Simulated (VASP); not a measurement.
All values below come from PBEsol GGA, VASP's PBE PAW potentials (set 64) (plane waves; VASP).

The input files of a VASP run:

INCAR:
```
SYSTEM = Sn
PREC = Accurate
ENCUT = 400
EDIFF = 1E-7
NELM = 100
ALGO = Normal
LREAL = .FALSE.
LASPH = .TRUE.
ISMEAR = -5
GGA = PS
LMAXMIX = 4
LWAVE = .FALSE.
LCHARG = .TRUE.
LORBIT = 11
NEDOS = 601
ISIF = 2
```

### KPOINTS
```
K-points
0
Gamma
11 11 11
0 0 0
```

File POSCAR:
```
Sn
1
    0.0000000000     3.2689568385     3.2689568385
    3.2689568385     0.0000000000     3.2689568385
    3.2689568385     3.2689568385     0.0000000000
Sn
2
Direct
  0.0000000000   0.0000000000   0.0000000000
  0.2500000000   0.2500000000   0.2500000000
```

POTCAR, in this order: Sn_d (PBE.64 set). Program: vasp_std.

Unless said otherwise, spin-orbit coupling is left out, though it shifts the bands of the heavy elements here.

Problem. What does the run give for the energy per atom (σ→0), band gap (on the k-mesh)?

Solution. 
```yaml
energy per atom (σ→0): -4.232 eV/atom
band gap (on the k-mesh): none (metal, semimetal or under 0.01 eV)
```

OSZICAR:
```
...
DAV:   8    -0.846357652587E+01   -0.92867E-03   -0.68082E-03  2118   0.111E+00    0.646E-02
DAV:   9    -0.846383758773E+01   -0.26106E-03   -0.40716E-04  2540   0.142E-01    0.146E-02
DAV:  10    -0.846383616042E+01    0.14273E-05   -0.19092E-05  2562   0.504E-02    0.576E-03
DAV:  11    -0.846383660297E+01   -0.44255E-06   -0.32759E-06  2108   0.121E-02    0.157E-03
DAV:  12    -0.846383701255E+01   -0.40958E-06   -0.84403E-08  1708   0.286E-03    0.624E-04
DAV:  13    -0.846383687830E+01    0.13426E-06   -0.24548E-08  1398   0.131E-03    0.722E-05
DAV:  14    -0.846383687613E+01    0.21723E-08   -0.28140E-09  1042   0.622E-04
   1 F= -.84638369E+01 E0= -.84638369E+01  d E =0.000000E+00
```

The compound is Sn in the diamond structure, grey tin, stable below 13 °C. It was relaxed first.
